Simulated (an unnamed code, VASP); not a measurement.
**ZnCl2 in two plane-wave programs**

Wanted: the spread between two codes on one cell, functional and k mesh. The cell is generated by rule, not measured, and may not be a known phase. Of the first pair: The structure shown is the start of the unnamed-code relaxation below; VASP solves that cell, so the two are compared at the walk's first step.

Program: the unnamed code. Level of theory: plane waves, with VASP 6.6.1 beside it; PBE with D3(BJ). Results are calculated unless marked as measured.

## Step 1: The structure

Symmetry: P-3m1, No. 164, trigonal system. Conventional cell: a = 3.600 Å, b = 3.600 Å, c = 5.900 Å, α = 90.00°, β = 90.00°, γ = 120.00°. Nearest to Cl lie 3 Zn at 2.48 Å. Nearest to Zn lie 6 Cl at 2.48 Å. Farther neighbours and most contacts between anions are not listed.

## Step 2: unnamed code: relaxation, PBE with D3(BJ)

The unnamed code runs on its default PAW (the set named soft_2) files.

The two programs are compared at the cell with which this relaxation starts, whose forces are those of its first step.

The input, input.yaml:

```yaml
crystal:
  lattice:
    - [3.6, 0.0, 0.0]
    - [-1.8, 3.1176914536, 0.0]
    - [0.0, 0.0, 5.9]
  atoms:
    - { symbol: Cl, position: [0.3333333333, 0.6666666667, 0.0] }
    - { symbol: Zn, position: [0.0, 0.0, 0.2288135593] }
    - { symbol: Cl, position: [0.6666666667, 0.3333333333, 0.4576271186] }
kpoints:
  mp_grid: { grid: [8, 8, 4] }
scf:
  occupations: { method: fixed }
  max_iter: 120
hamiltonian:
  xc: pbe
  dispersion: d3bj
output: {}
relax:
  f_tol: 0.01
  max_steps: 40
  cell: { fix: [a, b, angles] }
```

Launch:

```sh
dft run input.yaml --threads 4 --pin off --max-ram 8192MiB --backend cpu --events-out ev --progress --plain --runs-dir out
```

Numbers of over 12 decimals in the logs are rounded to 6 here.

Output:

```text
Engine: dft, aarch64-unknown-linux-gnu
Pseudopotentials: kind: paw
Pseudopotential: Cl, paw, valence charge 7, recommended cutoff 420 eV (normal), Cl.paw
Pseudopotential: Zn, paw, valence charge 12, recommended cutoff 420 eV (normal), Zn.paw
Functional definition: PBE
  parameter kappa = 0.804
  parameter beta = 0.066725
  exchange = pbe_x(kappa = kappa, mu = beta*pi^2/3)
  correlation = pbe_c(beta = beta)
Crystal: 3 atoms, lattice volume = 66.220 Å³
Basis set: ecut = 420 eV, 1291 PW (Γ), exchange–correlation on 50×50×80 points (8 copies of the dense FFT grid, shifted against one another)
Bands: 17, of which v1, the nominal top of the filled ones, is band 13 counted from 1 (12 counted from 0)
Symmetry: 12 space group operations
Space group: P-3m1 (ITA 164), of the structure as read, at distance tolerance 4.0e-5 Å
k-points: 35 of 256
Non-local potential: Cl, projectors of the file, l = 0: 2, l = 1: 2, l = 2: 2
Non-local potential: Zn, projectors of the file, l = 0: 2, l = 1: 2, l = 2: 3, l = 3: 1
PAW form: soft (Blöchl's): semilocal exchange-correlation on the pseudo side does not see the compensation charge
PAW one-centre angular grid: Cl, 110 points (default); XC on 64 Gauss nodes
PAW one-centre angular grid: Zn, 590 points (default); XC on 64 Gauss nodes
Initial density: superposition of atomic densities (neutral atoms: chi_scale 0, normalization atom), corrected by the library's trained network
Initial wavefunctions: pseudopotential atomic-orbital guess
Functional: x = pbe(κ = 0.804, μ = 0.219515), c = pbe(β = 0.066725)
SCF iter   1: F=—  HF=-5481.949308 eV  |F-HF|=—  |Δ(HF+E_count)|=         —  Δρ=1.24e-3  dr2=9.93e-4  ethr=1.77e-3  ⟨swp⟩=4.9  Hψ=2855  notcnv=0  defer=65
preconditioner: auto → Resta (q_TF=auto, 2.335 Å⁻¹)  ε∞=4.4  [insulator: Δε(μ)=4.166 eV  Ē_g=12.533 eV  n_scr=22 (ndim 8)  ℏωp=23.3 eV  f_vac=0.104  ε∞_Penn≈4.4]
SCF iter   2: F=—  HF=-5481.949018 eV  |F-HF|=—  |Δ(HF+E_count)|=   2.90e-4  Δρ=4.10e-4  dr2=1.18e-4  ethr=3.82e-6  ⟨swp⟩=2.0  Hψ=1395  notcnv=0  defer=70
SCF iter   3: F=—  HF=-5481.949003 eV  |F-HF|=—  |Δ(HF+E_count)|=   1.43e-5  Δρ=3.28e-4  dr2=6.03e-5  ethr=4.55e-7  ⟨swp⟩=2.0  Hψ=980  notcnv=0  defer=66
SCF iter   4: F=—  HF=-5481.949018 eV  |F-HF|=—  |Δ(HF+E_count)|=   1.46e-5  Δρ=7.78e-5  dr2=4.11e-6  ethr=2.32e-7  ⟨swp⟩=2.0  Hψ=980  notcnv=0  defer=51
SCF iter   5: F=—  HF=-5481.949018 eV  |F-HF|=—  |Δ(HF+E_count)|=   1.23e-7  Δρ=3.97e-5  dr2=1.22e-6  ethr=1.58e-8  ⟨swp⟩=2.1  Hψ=796  notcnv=0  defer=55
SCF iter   6: F=—  HF=-5481.949018 eV  |F-HF|=—  |Δ(HF+E_count)|=   5.95e-7  Δρ=1.12e-5  dr2=1.22e-7  ethr=4.68e-9  ⟨swp⟩=2.6  Hψ=1017  notcnv=0  defer=57
SCF iter   7: F=-5481.949018 eV  HF=-5481.949018 eV  |F-HF|=2.82e-9  |Δ(HF+E_count)|=   1.99e-9  Δρ=1.45e-6  dr2=2.13e-9  ethr=3.85e-10  ⟨swp⟩=4.0  Hψ=2057  notcnv=0
SCF 1 converged in 7 iterations: F = -5481.949018 eV  dr2 = 2.13e-9
  greatest PAW one-centre occupation: 0.990 electrons in one spin orbital (limit 2), on the Zn atom at site 1 (counted from 0), in its partial waves of l = 2
relax step   1: F+E_penalty+E_count = -5481.94901848 eV  Δ(F+E_penalty+E_count) = +0.000e0 eV  max|allowed force component| = 5.994e-2 eV/Å  Δτ_max = 0.0000 Å  P = -0.724 GPa  Ω = 66.220 Å³  fix = [a, b, alpha, beta, gamma]  reactions: a -1.082, b -1.082 GPa  (7 SCF iters, dr2 threshold 1.00e-7 eV, accepted)
[...]
relax step   2: F+E_penalty+E_count = -5481.95070344 eV  Δ(F+E_penalty+E_count) = -1.685e-3 eV  max|allowed force component| = 1.679e-2 eV/Å  Δτ_max = 0.0213 Å  P = -0.942 GPa  Ω = 65.575 Å³  energy of the carried Pulay correction = +1.923e-4 eV  fix = [a, b, alpha, beta, gamma]  reactions: a -1.277, b -1.277 GPa  (6 SCF iters, dr2 threshold 2.25e-7 eV, accepted)
[...]
relax step   3: F+E_penalty+E_count = -5481.95109641 eV  Δ(F+E_penalty+E_count) = -3.930e-4 eV  max|allowed force component| = 1.628e-2 eV/Å  Δτ_max = 0.0065 Å  P = -0.880 GPa  Ω = 65.205 Å³  energy of the carried Pulay correction = +3.034e-4 eV  fix = [a, b, alpha, beta, gamma]  reactions: a -1.243, b -1.243 GPa  (5 SCF iters, dr2 threshold 1.86e-7 eV, accepted)
[...]
relax step   4: F+E_penalty+E_count = -5481.95122745 eV  Δ(F+E_penalty+E_count) = -1.310e-4 eV  max|allowed force component| = 2.749e-3 eV/Å  Δτ_max = 0.0019 Å  P = -0.790 GPa  Ω = 65.002 Å³  energy of the carried Pulay correction = +3.647e-4 eV  fix = [a, b, alpha, beta, gamma]  reactions: a -1.180, b -1.180 GPa  (5 SCF iters, dr2 threshold 5.97e-8 eV, accepted)
[...]
relax step   5: F+E_penalty+E_count = -5481.95088114 eV  Δ(F+E_penalty+E_count) = +3.463e-4 eV  max|allowed force component| = 2.678e-3 eV/Å  Δτ_max = 0.0000 Å  P = -0.791 GPa  Ω = 65.002 Å³  fix = [a, b, alpha, beta, gamma]  reactions: a -1.180, b -1.180 GPa  stress off target by 1.41e-2 GPa on what of the cell is left free  SCF on the basis re-selected at this cell (its energy is not comparable with the rows above)  (6 SCF iters)
basis re-selected at this cell: Δ(F+E_penalty+E_count) = +3.463e-4 eV, ΔP = -0.001 GPa vs the last step (what re-selecting the basis moved, of the pressure what is left beyond the Pulay correction that the steps carried, after the strain that the cell walked since its last selection, with what the two solves' SCF thresholds leave and, on support functions, any second-order correction that the steps lacked; it is no m [...]
SCF converged after 6 iterations
Free energy (F): -5481.950881 eV
Harris-Foulkes:  -5481.950881 eV  (|F-HF|=4.46e-11)
Internal energy: -5481.950881 eV  (E = F + TS)
E sigma→0 (E₀):  -5481.950881 eV
Fermi energy:    2.883943 eV
--- Per-component energies (eV) ---
  E_band       = -44.935880
  E_kinetic    = 452.596500
  E_local      = -2729.814595  (includes V_loc(G=0)·N_el)
  E_nonlocal   = 676.593967
  E_hartree    = 1124.685590
  E_xc         = -349.776188
  E_vxc        = -293.969037  (∫ρ·V_xc dr)
  E_paw        = -3151.734843  (= ΣΔE_a)
  E_vpaw       = -399.713625  (= ΣTr[D̂ρ^β])
  E_aug_tail   = -0.000183  (compensation charges beyond the density's cutoff)
  E_ewald      = -1503.806137
  E_disp       = -0.694993  (pairwise vdW)
  E_smearing   = -0.000000  (= −TS)
  E_closure    = -0.000000  (closes the sum)
  Σ components = -5481.950881   (vs F -5481.950881, Δ=0.00e0)
--- Forces (eV/Å), atoms counted from 1 ---
  atom   1  Cl     0.00000000     0.00000000     0.00267801
  atom   2  Zn     0.00000000    -0.00000000     0.00000000
  atom   3  Cl     0.00000000     0.00000000    -0.00267801
  max |Σ_I F_I| component: 1.31e-31 eV/Å
--- Stress (GPa, compression-positive) ---
       -1.180181      -0.000000       0.000000
        0.000000      -1.180181       0.000000
       -0.000000       0.000000      -0.014090
  P = ⅓ Tr σ = -0.7915 GPa (-7.915 kbar)
--- Relaxed structure (4 steps of the walk, 4 accepted, 1 SCFs on fresh bases) ---
  F+E_penalty+E_count = -5481.95088114 eV   max|allowed force component| = 2.678e-3 eV/Å   (the final SCF, on the basis selected at the relaxed cell)
  cell:  # Å, volume = 65.0018 Å³
    - [3.600000, 0, 0]
    - [-1.800000, 3.117691, 0]
    - [0, 0, 5.791486]
  atoms:
    - { symbol: Cl, position: [0.333333, 0.666667, -0.00503334] }
    - { symbol: Zn, position: [0, 0, 0.228814] }
    - { symbol: Cl, position: [0.666667, 0.333333, 0.462660] }
```

The job ended after 3.3 s (4 threads of Arm Neoverse V1, shared host; peak memory 0.38 GiB).

The column dr2 measures how far the density is from self-consistency, as an energy; F and HF (Harris–Foulkes) agree once it is small.

## Step 3: VASP: single point, PBE with D3(BJ), start cell, pair 1

The same cell, functional and mesh now go to VASP, with its own data sets.

Lines of VASP's logs that name or quote its potential files are left out.

The input, INCAR:

```
SYSTEM = ZnCl2
PREC = Accurate
ENCUT = 400
EDIFF = 1E-06
NELM = 120
ISMEAR = 0
SIGMA = 0.01
LREAL = .FALSE.
ALGO = Normal
GGA = PE
IVDW = 12
NBANDS = 19
LORBIT = 11
LWAVE = .FALSE.
LCHARG = .FALSE.
ISIF = 2
LASPH = .TRUE.
GGA_COMPAT = .FALSE.
EFERMI = MIDGAP
```

The input, POSCAR:

```
ZnCl2
1.0
    3.6000000000      0.0000000000      0.0000000000
   -1.8000000000      3.1176910000      0.0000000000
    0.0000000000      0.0000000000      5.9000000000
Cl Zn
2 1
Direct
    0.3333333868      0.6666667736      0.0000000000
    0.6666666132      0.3333332264      0.4576271186
    0.0000000000      0.0000000000      0.2288135593
```

The input, KPOINTS:

```
Automatic mesh
0
Gamma
8 8 4
0 0 0
```

Potentials, in the order of the species: Cl and Zn (PBE family, release 64).

Launch:

```sh
mpirun -np 1 vasp_std
```

Output:

```text
[banner, memory and clock lines left out]
running    1 mpi-ranks, on    1 nodes
 distrk:  each k-point on    1 cores,    1 groups
 distr:  one band on    1 cores,    1 groups

 POSCAR found type information on POSCAR ClZn
 POSCAR found :  2 types and       3 ions
 LDA part: xc-table for (Slater+PW92), standard interpolation
 POSCAR, INCAR and KPOINTS ok, starting setup
 FFT: planning ... GRIDC
 FFT: planning ... GRID_SOFT
 FFT: planning ... GRID
 WAVECAR not read
 entering main loop
       N       E                     dE             d eps       ncg     rms          rms(c)
DAV:   1     0.173440386269E+03    0.17344E+03   -0.10865E+04  1330   0.124E+03
DAV:   2     0.757088838607E+01   -0.16587E+03   -0.15967E+03  1518   0.281E+02
DAV:   3    -0.822408581581E+01   -0.15795E+02   -0.15715E+02  1544   0.933E+01
DAV:   4    -0.851544056416E+01   -0.29135E+00   -0.29110E+00  1713   0.138E+01
DAV:   5    -0.851956543622E+01   -0.41249E-02   -0.41245E-02  1653   0.158E+00    0.711E+00
DAV:   6    -0.802649293208E+01    0.49307E+00   -0.80474E-01  1680   0.358E+01    0.535E+00
DAV:   7    -0.800010928746E+01    0.26384E-01   -0.51166E-01  1646   0.536E+00    0.240E+00
DAV:   8    -0.799823363292E+01    0.18757E-02   -0.66892E-02  1730   0.436E+00    0.454E-01
DAV:   9    -0.799740619846E+01    0.82743E-03   -0.12736E-02  1659   0.340E+00    0.155E-01
DAV:  10    -0.799747053769E+01   -0.64339E-04   -0.18166E-03  1817   0.590E-01    0.555E-02
DAV:  11    -0.799752581791E+01   -0.55280E-04   -0.43964E-04  1724   0.555E-01    0.356E-02
DAV:  12    -0.799752212936E+01    0.36885E-05   -0.18501E-04  1776   0.262E-01    0.190E-02
DAV:  13    -0.799752377036E+01   -0.16410E-05   -0.21362E-05  1569   0.318E-02    0.713E-03
DAV:  14    -0.799752369375E+01    0.76610E-07   -0.16312E-06  1214   0.215E-02
   1 F= -.86794396E+01 E0= -.86794396E+01  d E =0.000000E+00
```

Hardware: 1 MPI rank of AMD EPYC 9R45 (Zen 5), shared host.

From OUTCAR (step 3):

```text
ion  position               nearest neighbor table
   1  0.333  0.667  0.000-   3 2.48   3 2.48   3 2.48
   2  0.667  0.333  0.458-   3 2.48   3 2.48   3 2.48
   3  0.000  0.000  0.229-   2 2.48   1 2.48   2 2.48   1 2.48   2 2.48   1 2.48

  LATTYP: Found a hexagonal cell.
 ALAT       =     3.6000000000
 C/A-ratio  =     1.6388888889

 Subroutine GETGRP returns: Found 12 space group operations
 (whereof  6 operations were pure point group operations)

The static configuration has the point symmetry C_3v.
 The point group associated with its full space group is D_3d.

 Found     35 irreducible k-points:

   k-points           NKPTS =     35   k-points in BZ     NKDIM =     35   number of bands    NBANDS=     19

   dimension x,y,z NGX =    24 NGY =   24 NGZ =   40
   dimension x,y,z NGXF=    48 NGYF=   48 NGZF=   80

   ENCUT  =  400.0 eV  29.40 Ry    5.42 a.u.   5.87  5.87  9.62*2*pi/ulx,y,z

   NELECT =      26.0000    total number of electrons

 k-points in reciprocal lattice and weights: Automatic mesh
   0.00000000  0.00000000  0.00000000       0.004
   0.12500000 -0.00000000  0.00000000       0.023
   0.25000000 -0.00000000  0.00000000       0.023
   0.37500000 -0.00000000  0.00000000       0.023
   0.50000000 -0.00000000  0.00000000       0.012
   0.12500000  0.12500000  0.00000000       0.023
   0.25000000  0.12500000  0.00000000       0.047
   0.37500000  0.12500000  0.00000000       0.047
   0.25000000  0.25000000  0.00000000       0.023
[...]
0.25000000  0.25000000  0.50000000       0.023
   0.37500000  0.25000000  0.50000000       0.023

 average (electrostatic) potential at core
       1 -93.7952       2 -93.7953       3 -37.1703

 E-fermi :   2.0342

 k-point     1 :       0.0000    0.0000    0.0000
  band No.  band energies     occupation
    ...
      9      -0.4999      2.00000
     10      -0.4999      2.00000
     11      -0.2022      2.00000
     12      -0.1353      2.00000
     13      -0.1353      2.00000
     14       4.1149      0.00000
     15       6.5052      0.00000
     16       9.2004      0.00000
     17       9.2004      0.00000
     18      10.8653      0.00000
    ...

 k-point     2 :       0.1250   -0.0000    0.0000
  band No.  band energies     occupation
    ...
      9      -1.1567      2.00000
     10      -0.7459      2.00000
     11      -0.4977      2.00000
     12      -0.1808      2.00000
     13      -0.0768      2.00000
     14       4.6811      0.00000
     15       7.1023      0.00000
     16       8.4289      0.00000
     17       9.4638      0.00000
     18      11.2792      0.00000
    ...

 k-point     3 :       0.2500   -0.0000    0.0000
  band No.  band energies     occupation
    ...
      9      -2.1550      2.00000
     10      -1.2865      2.00000
     11      -1.1962      2.00000
     12      -0.1887      2.00000
     13      -0.0615      2.00000
     14       5.2847      0.00000
     15       7.3714      0.00000
     16       8.8285      0.00000
     17       9.8365      0.00000
     18      10.3455      0.00000
    ...

 Edisp (eV)   -0.68192

  Total      -0.48941    -0.48941    -0.04478     0.00000     0.00000     0.00000
  in kB     -11.84131   -11.84131    -1.08339     0.00000     0.00000     0.00000
  external pressure =       -8.26 kB  Pullay stress =        0.00 kB

  energy-cutoff  :      400.00
  volume of cell :       66.22
      direct lattice vectors                 reciprocal lattice vectors
     3.600000000  0.000000000  0.000000000     0.277777778  0.160375098  0.000000000
    -1.800000000  3.117691000  0.000000000     0.000000000  0.320750196  0.000000000
     0.000000000  0.000000000  5.900000000     0.000000000  0.000000000  0.169491525

 POSITION                                       TOTAL-FORCE (eV/Angst)
 -----------------------------------------------------------------------------------
      0.00000      2.07846      0.00000        -0.000000      0.000000     -0.076067
      1.80000      1.03923      2.70000         0.000000      0.000000      0.076067
      0.00000      0.00000      1.35000         0.000000      0.000000      0.000000
 -----------------------------------------------------------------------------------
    total drift:                               -0.000000     -0.000000      0.000120

  FREE ENERGIE OF THE ION-ELECTRON SYSTEM (eV)
  ---------------------------------------------------
  free  energy   TOTEN  =        -8.6794396417 eV

  energy  without entropy=       -8.6794396417  energy(sigma->0) =       -8.67943964

 total charge
# of ion       s       p       d       tot
------------------------------------------
    1        1.604   3.515   0.000   5.118
    2        1.604   3.515   0.000   5.118
    3        0.403   0.340   9.844  10.587
--------------------------------------------------
tot          3.611   7.369   9.844  20.824

[... 3 further parts left out ...]
```

The run ends at a pressure of -0.83 GPa, with forces up to 0.076 eV/Å.

## Step 4: Differences

Known differences besides the potentials themselves: fixed occupations in the unnamed code, narrow Gaussian smearing in VASP; the cutoff is 420 eV in the unnamed code and 400 eV in VASP. Total energies have different zeros and are not compared.

Forces (eV/Å; atoms numbered as in POSCAR):

```
atom       unnamed x, y, z          VASP x, y, z
 Cl1  0.000, 0.000, -0.060  0.000, 0.000, -0.076
 Cl2   0.000, 0.000, 0.060   0.000, 0.000, 0.076
 Zn3   0.000, 0.000, 0.000   0.000, 0.000, 0.000
```

The forces differ by 7.6 meV/Å r.m.s., which is 21.2 % of the r.m.s. force of 0.036 eV/Å (both taken over all components).

## Step 5: unnamed code: relaxation, PBE with D3(BJ)

This run makes the geometry at which the two programs are then compared. The cell compared in this pair holds 65.00 Å³, against 66.22 Å³ for the pair before.

The structure compared here is the end of the unnamed-code relaxation.

This is the run of step 2 again, met here at its other cell.

## Step 6: VASP: single point, PBE with D3(BJ), cell relaxed in part, pair 2

The same cell, functional and mesh now go to VASP, with its own data sets.

Changes to INCAR since step 3:

```diff
@@ -2,3 +2,3 @@
 PREC = Accurate
-ENCUT = 400
+ENCUT = 500
 EDIFF = 1E-06
```

The input, POSCAR:

```
ZnCl2
1.0
    3.6000000000      0.0000000000      0.0000000000
   -1.8000000000      3.1176914536      0.0000000000
    0.0000000000      0.0000000000      5.7914858895
Cl Zn
2 1
Direct
    0.3333333333      0.6666666667      0.9949666596
    0.6666666667      0.3333333333      0.4626604590
    0.0000000000      0.0000000000      0.2288135593
```

KPOINTS is that of step 3.

Launch:

```sh
mpirun -np 1 vasp_std
```

Output:

```text
[... set-up lines as in an earlier step ...]
 entering main loop
       N       E                     dE             d eps       ncg     rms          rms(c)
DAV:   1     0.191086751468E+03    0.19109E+03   -0.12170E+04  1330   0.143E+03
DAV:   2     0.994155455266E+01   -0.18115E+03   -0.17219E+03  1492   0.310E+02
DAV:   3    -0.814903369554E+01   -0.18091E+02   -0.17994E+02  1557   0.103E+02
DAV:   4    -0.850558136114E+01   -0.35655E+00   -0.35618E+00  1702   0.151E+01
[...]
DAV:  12    -0.798839154700E+01    0.58238E-05   -0.17666E-04  1774   0.262E-01    0.188E-02
DAV:  13    -0.798839327670E+01   -0.17297E-05   -0.20821E-05  1545   0.315E-02    0.691E-03
DAV:  14    -0.798839291048E+01    0.36622E-06   -0.19950E-06  1340   0.276E-02
   1 F= -.86832444E+01 E0= -.86832444E+01  d E =0.000000E+00
```

Parts of OUTCAR (step 6):

```text
 Edisp (eV)   -0.69485

  Total      -0.46284    -0.46284     0.01243     0.00000    -0.00000     0.00000
  in kB     -11.40820   -11.40820     0.30632     0.00000    -0.00000     0.00000
  external pressure =       -7.50 kB  Pullay stress =        0.00 kB

 POSITION                                       TOTAL-FORCE (eV/Angst)
 -----------------------------------------------------------------------------------
     -0.00000      2.07846      5.76234         0.000000     -0.000000     -0.011466
      1.80000      1.03923      2.67949        -0.000000      0.000000      0.011466
      0.00000      0.00000      1.32517         0.000000      0.000000     -0.000000
 -----------------------------------------------------------------------------------
    total drift:                               -0.000000     -0.000001      0.000090

  FREE ENERGIE OF THE ION-ELECTRON SYSTEM (eV)
  ---------------------------------------------------
  free  energy   TOTEN  =        -8.6832444360 eV

  energy  without entropy=       -8.6832444360  energy(sigma->0) =       -8.68324444

[... 1 part as in an earlier step ...]

[... 2 further parts left out ...]
[key lines of the parts left out:]
E-fermi :   2.1761
```

The run ends at a pressure of -0.75 GPa, with forces up to 0.011 eV/Å.

## Step 7: Side by side

What differs besides the data sets and the points named for the pairs above, as far as they apply: the cutoff is 420 eV in the unnamed code and 500 eV in VASP; the unnamed code's pressure holds a Pulay correction, VASP's none. Total energies have different zeros and are not compared.

Compared:

```
              quantity  unnamed  VASP  difference
        pressure (GPa)   -0.79  -0.75       -0.04
gap on the k mesh (eV)   4.133  4.132      +0.001
```

The largest component of a force difference here is 14 meV/Å. A gap on the mesh is an upper bound, since the band edges may lie between its points.

## Step 8: What came out

```
r.m.s. force difference (single point, PBE with D3(BJ), start cell, pair 1)                   : 7.6 meV/Å
difference in gap on the k mesh (single point, PBE with D3(BJ), cell relaxed in part, pair 2) : 0.0012 eV
r.m.s. force difference (single point, PBE with D3(BJ), cell relaxed in part, pair 2)         : 6.7 meV/Å
```

What this shows: The r.m.s. force difference is 7.6 meV/Å (single point, PBE with D3(BJ), start cell, pair 1), within the 12 meV/Å picked in this series as the mark of a large difference. Such differences can come from data sets, numerical settings and the points named under the comparisons, not from the functional's error against experiment.

[Lines on the potential files, build, host, timing and source positions are cut from VASP's logs without a mark.]

[Logs are printed without paths, hosts, clocks, repeated set-up lines and the standing remarks that a program may print on its own settings, such as how far it seeks lower states.]

[Hosts, paths, dates, database ids (printed as entryN), source tags and the programs' standing remarks are cut or masked in the printed files.]

[VASP runs that did not converge can be left out without a line of their own.]
